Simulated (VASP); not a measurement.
# BiRh (F-43m) in VASP: further runs

The runs below take BiRh through single point, with LDA, PBEsol.

Everything below comes from runs of VASP 6.6.1. Logs are shortened: lines on timing, memory, paths and dates and some standing lists are left out, and cuts for length are marked.

### 1 The cell of the first run

It takes space group F-43m (No. 216, cubic). Conventional cell: a = 6.105 Å, b = 6.105 Å, c = 6.105 Å, α = 90.00°, β = 90.00°, γ = 90.00°. Within 3.5 Å of Rh (site symmetry -43m) lie 4 Bi at 2.64 Å. Bi (site symmetry -43m) has 4 Rh at 2.64 Å within 3.5 Å.

### 2 Single point, LDA

Contents of INCAR:

```
ALGO = Normal
EDIFF = 1E-6
ENCUT = 500
GGA = CA
GGA_COMPAT = False
ISIF = 2
ISMEAR = 0
LASPH = True
LCHARG = False
LREAL = False
LWAVE = False
NBANDS = 22
NELM = 120
PREC = Accurate
SIGMA = 0.05
```

Contents of KPOINTS:

```
k-points
0
Gamma
  10 10 10
```

Contents of POSCAR:

```
BiRh
1.0
    0.0000000000      3.0523632775      3.0523632775
    3.0523632775      0.0000000000      3.0523632775
    3.0523632775      3.0523632775      0.0000000000
Rh Bi
1 1
Direct
    0.0000000000      0.0000000000      0.0000000000
    0.2500000000      0.2500000000      0.2500000000
```

Potentials or basis: VASP PAW LDA potentials, release 64 (Rh_pv, Bi_d).

Command:

```sh
cat potpaw_LDA.64/Rh_pv/POTCAR potpaw_LDA.64/Bi_d/POTCAR > POTCAR
mpirun -np 1 vasp_std > vasp.out
```

OUTCAR:

```text
EDIFF = 1E-6
   ENCUT = 500
   GGA = CA
   ISIF = 2
   ISMEAR = 0
   LASPH = True
   LREAL = False
   NELM = 120
   PREC = Accurate

 ion  position               nearest neighbor table
   1  0.000  0.000  0.000-   2 2.64   2 2.64   2 2.64   2 2.64
   2  0.250  0.250  0.250-   1 2.64   1 2.64   1 2.64   1 2.64

  LATTYP: Found a face centered cubic cell.
 ALAT       =     6.1047265550

  Lattice vectors:

 A1 = (   0.0000000000,   3.0523632775,   3.0523632775)
 A2 = (   3.0523632775,   0.0000000000,   3.0523632775)
 A3 = (   3.0523632775,   3.0523632775,   0.0000000000)

Analysis of symmetry for initial positions (statically):
=====================================================================
 Subroutine PRICEL returns:
 Original cell was already a primitive cell.

 Routine SETGRP: Setting up the symmetry group for a
 face centered cubic supercell.

 Subroutine GETGRP returns: Found 24 space group operations
 (whereof 24 operations were pure point group operations)
 out of a pool of 48 trial point group operations.

The static configuration has the point symmetry T_d .

Analysis of symmetry for dynamics (positions and initial velocities):
=====================================================================
 Subroutine PRICEL returns:
 Original cell was already a primitive cell.

 Routine SETGRP: Setting up the symmetry group for a
 face centered cubic supercell.

 Subroutine GETGRP returns: Found 24 space group operations
 (whereof 24 operations were pure point group operations)
 out of a pool of 48 trial point group operations.

The dynamic configuration has the point symmetry T_d .

 Subroutine INISYM returns: Found 24 space group operations
 (whereof 24 operations are pure point group operations),
 and found     1 'primitive' translations

----------------------------------------------------------------------------------------

                                     Primitive cell

  volume of cell :      56.8773

  direct lattice vectors                    reciprocal lattice vectors
     0.000000000  3.052363278  3.052363278    -0.163807501  0.163807501  0.163807501
     3.052363278  0.000000000  3.052363278     0.163807501 -0.163807501  0.163807501
     3.052363278  3.052363278  0.000000000     0.163807501  0.163807501 -0.163807501

  length of vectors
     4.316693544  4.316693544  4.316693544     0.283722914  0.283722914  0.283722914

[... 70 lines left out ...]
 SYSTEM =  unknown system
   PREC   = accura    normal or accurate (medium, high low for compatibility)
   ISTART =      0    job   : 0-new  1-cont  2-samecut
   ICHARG =      2    charge: 1-file 2-atom 10-const
   ISPIN  =      1    spin polarized calculation?
   LNONCOLLINEAR =      F non collinear calculations
   LSORBIT =      F    spin-orbit coupling
   LASPH  =      T    aspherical Exc in radial PAW
   ENCUT  =  500.0 eV  36.75 Ry    6.06 a.u.   7.87  7.87  7.87*2*pi/ulx,y,z
   NELM   =    120;   NELMIN=  2; NELMDL= -5     # of ELM steps
   EDIFF  = 0.1E-05   stopping-criterion for ELM
   LREAL  =      F    real-space projection
   EDIFFG = 0.1E-04   stopping-criterion for IOM
   NSW    =      0    number of steps for IOM
   IBRION =     -1    ionic relax: 0-MD 1-quasi-New 2-CG
   NFREE  =      0    steps in history (QN), initial steepest desc. (CG)
   ISIF   =      2    stress and relaxation
   ISYM   =      2    0-nonsym 1-usesym 2-fastsym
   POTIM  = 0.5000    time-step for ionic-motion
   TEBEG  =    0.0;   TEEND  =   0.0 temperature during run
   PSTRESS=    0.0 pullay stress
   NELECT =      30.0000    total number of electrons
   NUPDOWN=      -1.0000    fix difference up-down
   EMIN   =  10.00;   EMAX   =-10.00  energy-range for DOS
   EFERMI =   0.00;   METHOD = LEGACY
   ISMEAR =     0;   SIGMA  =   0.05  broadening in eV -4-tet -1-fermi 0-gaus
   EFERMI_NEDOS =   21; number of points for ismear=-14 and -15
   IALGO  =     38    algorithm
   IMIX   =      4    mixing-type and parameters
     AMIX     =   0.40;   BMIX     =  1.00
     AMIX_MAG =   1.60;   BMIX_MAG =  1.00
  volume/ion in A,a.u.               =      28.44       191.91
  Fermi-wavevector in a.u.,A,eV,Ry     =   1.322723  2.499585 23.804714  1.749597
  Thomas-Fermi vector in A             =   2.452384
   LORBIT       =      0    0 simple, 1 ext, 2 COOP (PROOUT), +10 PAW based schemes
   GGA     = CA    functional components
   LHFCALC =     F    Hartree Fock is set to
   AEXX    =    0.0000 exact exchange contribution
   IVDW    =     0    specifies the selected vdW correction
   LEPSILON=     F    determine dielectric tensor
   LRPA    =     F    only Hartree local field effects (RPA)
 non-spin polarized calculation
 Gauss-broadening in eV      SIGMA  =   0.05
  energy-cutoff  :      500.00
  volume of cell :       56.88
 maximum number of plane-waves:      1459
   NGX = 15   NGY = 15   NGZ = 15

 number of electron      29.9999998 magnetization

 Free energy of the ion-electron system (eV)
  ---------------------------------------------------
  ext. energy  EPLUGINS =         0.00000000
  ---------------------------------------------------
  free energy    TOTEN  =       -12.34067106 eV

  energy without entropy =      -12.33694160  energy(sigma->0) =      -12.33880633

 E-fermi :   5.6044     XC(G=0): -10.2327

 val. band max:        5.6024382809   @ k =   0.4000   0.2000   0.1000
 cond. band min:       5.6093719010   @ k =   0.5000   0.4000   0.0000
 fundamental gap:      0.0069336201
 Fermi energy:         5.6044203886

 k-point     1 :       0.0000    0.0000    0.0000
  band No.  band energies     occupation
      1     -39.9273      2.00000
      2     -39.9273      2.00000
      3     -39.9273      2.00000
      4     -16.9285      2.00000
      5     -16.9285      2.00000
      6     -16.9285      2.00000
[... 589 lines left out ...]
     21      16.2682      0.00000
     22      17.4765      0.00000

 [... further k-points ...]
[... 5 lines left out ...]
  --------------------------------------------------------------------------------------
  -------------------------------------------------------------------------------------
  Total       -1.9045902     -1.9045902     -1.9045902     -0.0000000      0.0000000      0.0000000
  in kB      -53.6504628    -53.6504628    -53.6504628     -0.0000000      0.0000000      0.0000000
  external PRESSURE =     -53.6504628 kB  Pullay stress =       0.0000000 kB

 VOLUME and BASIS-vectors are now :
 -----------------------------------------------------------------------------
  energy-cutoff  :      500.00
  volume of cell :       56.88
      direct lattice vectors                 reciprocal lattice vectors
     0.000000000  3.052363278  3.052363278    -0.163807501  0.163807501  0.163807501
     3.052363278  0.000000000  3.052363278     0.163807501 -0.163807501  0.163807501
     3.052363278  3.052363278  0.000000000     0.163807501  0.163807501 -0.163807501

 POSITION                                       TOTAL-FORCE (eV/Angst)
 -----------------------------------------------------------------------------------
      0.00000      0.00000      0.00000         0.000000      0.000000      0.000000
      1.52618      1.52618      1.52618        -0.000000     -0.000000     -0.000000
 -----------------------------------------------------------------------------------
    total drift:                               -0.000000     -0.000000     -0.000000

  FREE ENERGIE OF THE ION-ELECTRON SYSTEM (eV)
  ---------------------------------------------------
  free  energy   TOTEN  =       -12.3406710612 eV

  energy  without entropy=      -12.3369416043  energy(sigma->0) =      -12.33880633
```

OSZICAR:

```text
N       E                     dE             d eps       ncg     rms          rms(c)
DAV:   1     0.307121302013E+03    0.30712E+03   -0.16742E+04  2212   0.154E+03
DAV:   2     0.571945362123E+01   -0.30140E+03   -0.28994E+03  2128   0.450E+02
DAV:   3    -0.119717788851E+02   -0.17691E+02   -0.17398E+02  2530   0.116E+02
DAV:   4    -0.124644799227E+02   -0.49270E+00   -0.49256E+00  2702   0.197E+01
DAV:   5    -0.124775907375E+02   -0.13111E-01   -0.13111E-01  2752   0.315E+00    0.412E+00
DAV:   6    -0.123782048299E+02    0.99386E-01   -0.76026E-02  2470   0.292E+00    0.240E+00
DAV:   7    -0.123467602514E+02    0.31445E-01   -0.11125E-01  2464   0.311E+00    0.549E-01
DAV:   8    -0.123410230331E+02    0.57372E-02   -0.23908E-02  2428   0.102E+00    0.149E-01
DAV:   9    -0.123406605216E+02    0.36251E-03   -0.14992E-03  2524   0.461E-01    0.354E-02
DAV:  10    -0.123406692247E+02   -0.87031E-05   -0.43782E-05  2350   0.511E-02    0.118E-02
DAV:  11    -0.123406710499E+02   -0.18252E-05   -0.51254E-06  2524   0.223E-02    0.264E-03
DAV:  12    -0.123406710612E+02   -0.11305E-07   -0.52475E-07  1322   0.949E-03
   1 F= -.12340671E+02 E0= -.12338806E+02  d E =-.372946E-02
```

Run time: 61 s. Hardware: 1 thread of Intel Xeon 8259CL, shared host; peak memory 0.19 GiB.

What came out:

```
Free energy            : -12.3407 eV
Pressure               : -5.4 GPa
Band gap on the k mesh : zero (bands 15 and 16 overlap by 3.71 eV)
```

Caveat: the cell stands under tension; spin-orbit coupling is left out, which moves the levels of the heavy elements.

### 3 Single point, PBEsol

Contents of INCAR:

```
PREC     = Accurate       # precision mode
ENCUT    = 500            # plane-wave cutoff, eV
EDIFF    = 1E-6           # SCF threshold, eV
ISMEAR   = 0              # smearing method
SIGMA    = 0.05           # smearing width, eV
LREAL    = False          # projectors in reciprocal space
LASPH    = True           # aspherical terms in the spheres
NELM     = 120            # most SCF steps
ALGO     = Normal         # electronic algorithm
ISIF     = 2              # what is computed and relaxed
LWAVE    = False          # write WAVECAR
LCHARG   = True           # write CHGCAR
GGA      = PS             # functional
LELF     = True           # ELF
LVHAR    = True         
NBANDS   = 22             # bands
GGA_COMPAT= False
```

Contents of KPOINTS:

```
Automatic mesh
0
Gamma
  10 10 10
```

POSCAR is that of step 2.

Potentials or basis: VASP PAW PBE potentials, release 64 (Rh_pv, Bi_d).

Command:

```sh
cat potpaw_PBE.64/Rh_pv/POTCAR potpaw_PBE.64/Bi_d/POTCAR > POTCAR
mpirun -np 1 vasp_std > vasp.out
```

Wall time 71 s (1 thread of Intel Xeon 8259CL, shared host); peak memory 0.21 GiB.

Results (log left out):

* Free energy: -11.5870 eV
* Pressure: -3.5 GPa
* Band gap on the k mesh: zero (bands 15 and 16 overlap by 3.68 eV)

Levels at points of the mesh, in eV from the Fermi level:
| k point | band 13 | band 14 | band 15 | band 16 | band 17 | band 18 |
| --- | --- | --- | --- | --- | --- | --- |
| (0.00, 0.00, 0.00) | -1.59 | -1.59 | 2.94 | 4.30 | 4.30 | 4.30 |
| (0.50, 0.00, 0.00) | -1.54 | -1.54 | -1.30 | 2.38 | 2.38 | 4.27 |
| (0.50, 0.50, 0.00) | -1.67 | -1.51 | -0.86 | -0.01 | -0.01 | 4.42 |

Caveat: the cell stands under tension; the PAW data sets were made with another functional, which shifts forces and pressure a little; spin-orbit coupling is left out, which moves the levels of the heavy elements.
